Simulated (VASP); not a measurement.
# VASP 6.6.1, PBE single-point calculation, SrZrO$_{3}$ (strained cubic perovskite)

INCAR

```
NELM = 120
EDIFF = 1E-7
ISIF = 2
GGA = PE
SIGMA = 0.02
LWAVE = .FALSE.
IBRION = -1
PREC = Accurate
NSW = 0
LASPH = .TRUE.
ENCUT = 520
ISMEAR = -1
NBANDS = 28
LREAL = .FALSE.
LCHARG = .FALSE.
```

KPOINTS

```
KPOINTS created by Atomic Simulation Environment
0
Gamma
6 6 6
0 0 0
```

KPOINTS_OPT

```
special points
5
Reciprocal
0.0000000000 0.0000000000 0.0000000000 1
0.0000000000 0.5000000000 0.0000000000 1
0.5000000000 0.5000000000 0.0000000000 1
0.5000000000 0.5000000000 0.5000000000 1
0.4947920000 -0.5000000000 -0.5000000000 1
```

POSCAR

```
Sr Zr O
 1.0000000000000000
     4.2720976226999996    0.0000000000000000    0.0000000000000000
     0.0000000000000000    4.2720976226999996    0.0000000000000000
     0.0000000000000000    0.0000000000000000    4.0953406196000000
 Sr  Zr  O
   1   1   3
Cartesian
  0.0000000000000000  0.0000000000000000  0.0000000000000000
  2.1360488113499998  2.1360488113499998  2.0476703097999995
  2.1360488113499998  2.1360488113499998  0.0000000000000000
  2.1360488113499998  0.0000000000000000  2.0476703097999995
  0.0000000000000000  2.1360488113499998  2.0476703097999995
```

VASP ran with the recommended PBE PAW datasets (40 valence electrons in the cell).

Command

```
mpirun -np 1 vasp_std
```

OSZICAR

```
N       E                     dE             d eps       ncg     rms          rms(c)
DAV:   1     0.301230806285E+03    0.30123E+03   -0.22285E+04  2240   0.142E+03
DAV:   2    -0.283567816718E+02   -0.32959E+03   -0.31962E+03  2780   0.355E+02
DAV:   3    -0.482913030785E+02   -0.19935E+02   -0.19862E+02  3500   0.801E+01
DAV:   4    -0.488334452559E+02   -0.54214E+00   -0.54131E+00  3260   0.107E+01
DAV:   5    -0.488413941440E+02   -0.79489E-02   -0.79479E-02  3176   0.114E+00    0.288E+01
DAV:   6    -0.413787501172E+02    0.74626E+01   -0.39390E+01  2780   0.361E+01    0.141E+01
DAV:   7    -0.412887215219E+02    0.90029E-01   -0.27131E+00  3088   0.900E+00    0.967E+00
DAV:   8    -0.412700963854E+02    0.18625E-01   -0.36386E-01  2716   0.449E+00    0.922E-01
DAV:   9    -0.412633334620E+02    0.67629E-02   -0.67825E-02  3232   0.148E+00    0.621E-01
DAV:  10    -0.412644126546E+02   -0.10792E-02   -0.11729E-02  3176   0.794E-01    0.261E-01
DAV:  11    -0.412644295842E+02   -0.16930E-04   -0.10638E-03  2892   0.240E-01    0.516E-02
DAV:  12    -0.412645033022E+02   -0.73718E-04   -0.14691E-04  2784   0.839E-02    0.409E-02
DAV:  13    -0.412645005954E+02    0.27068E-05   -0.26167E-05  3124   0.367E-02    0.107E-02
DAV:  14    -0.412645007790E+02   -0.18358E-06   -0.22204E-06  3108   0.112E-02    0.527E-03
DAV:  15    -0.412645005873E+02    0.19167E-06   -0.45693E-07  2708   0.449E-03    0.192E-03
DAV:  16    -0.412645003837E+02    0.20358E-06   -0.10467E-07  2372   0.215E-03    0.849E-04
DAV:  17    -0.412645003859E+02   -0.21537E-08   -0.24632E-08  1532   0.106E-03
   1 F= -.41264500E+02 E0= -.41264500E+02  d E =-.471909E-13
       N       E                     dE             ncg
DAV:   1     0.269124665165E+04   -0.55707E+04      280
DAV:   2     0.113653247438E+04   -0.15547E+04      332
DAV:   3     0.102897305613E+04   -0.10756E+03      464
DAV:   4     0.102589323852E+04   -0.30798E+01      408
DAV:   5     0.102584209881E+04   -0.51140E-01      408
DAV:   6     0.102584104599E+04   -0.10528E-02      408
DAV:   7     0.102584103444E+04   -0.11553E-04      408
DAV:   8     0.102584103424E+04   -0.20314E-06      364
DAV:   9     0.102584103423E+04   -0.39381E-08      296
```

From OUTCAR

```
k-points           NKPTS =     40   k-points in BZ     NKDIM =     40   number of bands    NBANDS=     28

   NELECT =      40.0000    total number of electrons

   dimension x,y,z NGX =    32 NGY =   32 NGZ =   30
   dimension x,y,z NGXF=    64 NGYF=   64 NGZF=   60

  energy-cutoff  :      520.00
  volume of cell :       74.74
      direct lattice vectors                 reciprocal lattice vectors
     4.272097623  0.000000000  0.000000000     0.234077048  0.000000000  0.000000000
     0.000000000  4.272097623  0.000000000     0.000000000  0.234077048  0.000000000
     0.000000000  0.000000000  4.095340620     0.000000000  0.000000000  0.244179933

 k-points in reciprocal lattice and weights: KPOINTS created by Atomic Simulation Env
   0.00000000  0.00000000  0.00000000       0.005
   0.16666667  0.00000000  0.00000000       0.019
   0.33333333  0.00000000  0.00000000       0.019
   0.50000000  0.00000000  0.00000000       0.009
   0.16666667  0.16666667  0.00000000       0.019
   0.33333333  0.16666667  0.00000000       0.037
   0.50000000  0.16666667  0.00000000       0.019
   0.33333333  0.33333333  0.00000000       0.019
   ...

 E-fermi :   3.9837

 k-point     1 :       0.0000    0.0000    0.0000
  band No.  band energies     occupation
      1     -43.7146      2.00000
      2     -30.2265      2.00000
      3     -21.8948      2.00000
      4     -21.8318      2.00000
      5     -21.8318      2.00000
      6     -13.1115      2.00000
      7     -12.6945      2.00000
      8     -12.5436      2.00000
      9     -12.1701      2.00000
     10     -12.1701      2.00000
     11     -12.1415      2.00000
     12       1.5368      2.00000
     13       1.5368      2.00000
     14       1.8195      2.00000
     15       2.4598      2.00000
     16       2.4598      2.00000
     17       2.6020      2.00000
     18       3.0625      2.00000
     19       3.0625      2.00000
     20       3.1539      2.00000
     21       6.5714      0.00000
     22       6.7407      0.00000
     23       6.7407      0.00000
     24       7.6760      0.00000
     25       8.2192      0.00000
     26       8.4848      0.00000
     27      10.4333      0.00000
     28      10.9848      0.00000

 k-point     2 :       0.1667    0.0000    0.0000
  band No.  band energies     occupation
      1     -43.7139      2.00000
      2     -30.2253      2.00000
      3     -21.8935      2.00000
      4     -21.8814      2.00000
      5     -21.8304      2.00000
      6     -13.1912      2.00000
      7     -12.6796      2.00000
      8     -12.4368      2.00000
      9     -12.1678      2.00000
     10     -12.1387      2.00000
     11     -11.9958      2.00000
     12       1.2439      2.00000
     13       1.5062      2.00000
     14       1.7770      2.00000
     15       2.2392      2.00000
     16       2.2912      2.00000
     17       2.3748      2.00000
     18       2.3825      2.00000
     19       2.9955      2.00000
     20       3.0954      2.00000
     21       6.8197      0.00000
     22       7.1106      0.00000
     23       7.2606      0.00000
     24       8.2040      0.00000
     25       8.5698      0.00000
     26       8.8108      0.00000
     27      10.7461      0.00000
     28      11.1031      0.00000

 k-point     3 :       0.3333    0.0000    0.0000
  band No.  band energies     occupation
      1     -43.7127      2.00000
      2     -30.2228      2.00000
      3     -21.9773      2.00000
      4     -21.8910      2.00000
      5     -21.8278      2.00000
      6     -13.3579      2.00000
      7     -12.6947      2.00000
      8     -12.1631      2.00000
      9     -12.1332      2.00000
     10     -12.0329      2.00000
     11     -11.7633      2.00000
     12       0.4029      2.00000
     13       1.4656      2.00000
     14       1.5507      2.00000
     15       1.6998      2.00000
     16       1.8237      2.00000
     17       1.9923      2.00000
     18       2.0355      2.00000
     19       2.9310      2.00000
     20       3.0308      2.00000
     21       6.9967      0.00000
     22       8.2022      0.00000
     23       8.3039      0.00000
     24       9.0651      0.00000
     25       9.3429      0.00000
     26       9.7944      0.00000
     27      10.6839      0.00000
     28      10.8608      0.00000

 k-point     4 :       0.5000    0.0000    0.0000
  band No.  band energies     occupation
      1     -43.7121      2.00000
      2     -30.2215      2.00000
      3     -22.0237      2.00000
      4     -21.8898      2.00000
      5     -21.8264      2.00000
      6     -13.4339      2.00000
      7     -12.6966      2.00000
      8     -12.1607      2.00000
      9     -12.1304      2.00000
     10     -11.8032      2.00000
     11     -11.6741      2.00000
     12      -0.1019      2.00000
     13       1.3241      2.00000
     14       1.5032      2.00000
     15       1.5822      2.00000
     16       1.6809      2.00000
     17       1.8026      2.00000
     18       1.9115      2.00000
     19       2.9108      2.00000
     20       3.0085      2.00000
     21       7.0976      0.00000
     22       8.8366      0.00000
     23       8.8878      0.00000
     24       9.4567      0.00000
     25       9.7086      0.00000
     26      10.4696      0.00000
     27      10.5155      0.00000
     28      11.1682      0.00000

 k-point     5 :       0.1667    0.1667    0.0000
  band No.  band energies     occupation
      1     -43.7133      2.00000
      2     -30.2240      2.00000
      3     -21.8923      2.00000
      4     -21.8810      2.00000
      5     -21.8798      2.00000
      6     -13.1958      2.00000
      7     -12.5664      2.00000
      8     -12.5649      2.00000
      9     -12.1355      2.00000
     10     -11.9735      2.00000
     11     -11.9587      2.00000
     12       1.0525      2.00000
     13       1.3417      2.00000
     14       1.7270      2.00000
     15       1.7401      2.00000
     16       2.2049      2.00000
     17       2.2876      2.00000
     18       2.3633      2.00000
     19       2.6744      2.00000
     20       3.0106      2.00000
     21       7.2956      0.00000
     22       7.3580      0.00000
     23       7.4366      0.00000
     24       8.6661      0.00000
     25       8.9158      0.00000
     26       9.1249      0.00000
     27      11.0793      0.00000
     28      11.3497      0.00000

 k-point     6 :       0.3333    0.1667    0.0000
  band No.  band energies     occupation
      1     -43.7121      2.00000
      2     -30.2214      2.00000
      3     -21.9769      2.00000
      4     -21.8899      2.00000
      5     -21.8783      2.00000
      6     -13.2760      2.00000
      7     -12.6266      2.00000
      8     -12.3730      2.00000
      9     -12.1291      2.00000
     10     -11.8000      2.00000
     11     -11.7369      2.00000
     12       0.3829      2.00000
     13       0.8293      2.00000
     14       1.3626      2.00000
     15       1.6319      2.00000
     16       1.8176      2.00000
     17       1.8656      2.00000
     18       2.3466      2.00000
     19       2.6387      2.00000
     20       2.9205      2.00000
     21       7.4756      0.00000
     22       8.2915      0.00000
     23       8.3394      0.00000
     24       9.4634      0.00000
     25       9.6303      0.00000
     26      10.0276      0.00000
     27      10.8746      0.00000
     28      11.2504      0.00000

 k-point     7 :       0.5000    0.1667    0.0000
  band No.  band energies     occupation
      1     -43.7115      2.00000
      2     -30.2201      2.00000
      3     -22.0235      2.00000
      4     -21.8886      2.00000
      5     -21.8773      2.00000
      6     -13.3288      2.00000
      7     -12.6265      2.00000
      8     -12.3263      2.00000
      9     -12.1259      2.00000
     10     -11.6516      2.00000
     11     -11.6423      2.00000
     12      -0.1069      2.00000
     13       0.6024      2.00000
     14       1.3081      2.00000
     15       1.5979      2.00000
     16       1.6972      2.00000
     17       1.6979      2.00000
     18       2.3494      2.00000
     19       2.5766      2.00000
     20       2.8930      2.00000
     21       7.5606      0.00000
     22       8.8681      0.00000
     23       8.8866      0.00000
     24       9.8416      0.00000
     25      10.0087      0.00000
     26      10.5254      0.00000
     27      10.7837      0.00000
     28      11.3549      0.00000

 ...

  Total       -3.1094011     -3.1094011      1.4326507      0.0000000      0.0000000      0.0000000
  in kB      -66.6522733    -66.6522733     30.7099097      0.0000000      0.0000000      0.0000000
  external PRESSURE =     -34.1982123 kB  Pullay stress =       0.0000000 kB

 POSITION                                       TOTAL-FORCE (eV/Angst)
 -----------------------------------------------------------------------------------
      0.00000      0.00000      0.00000         0.000000      0.000000      0.000000
      2.13605      2.13605      2.04767         0.000000      0.000000      0.000000
      2.13605      2.13605      0.00000         0.000000      0.000000      0.000000
      2.13605      0.00000      2.04767         0.000000      0.000000      0.000000
      0.00000      2.13605      2.04767         0.000000      0.000000      0.000000
 -----------------------------------------------------------------------------------
    total drift:                                0.000000     -0.000000     -0.000000

  FREE ENERGIE OF THE ION-ELECTRON SYSTEM (eV)
  ---------------------------------------------------
  free  energy   TOTEN  =       -41.2645003859 eV

  energy  without entropy=      -41.2645003859  energy(sigma->0) =      -41.26450039
```

```yaml
gap_between_bands_v_and_c: 3.13 eV
least_direct_gap: 3.42 eV
pressure: -3.4 GPa
```

Band v is the last that the valence electrons fill when counted band by band, and c is the next.

The run took about 60 s on one core of a shared host (Intel Xeon Platinum 8488C) and held 0.27 GiB at most.
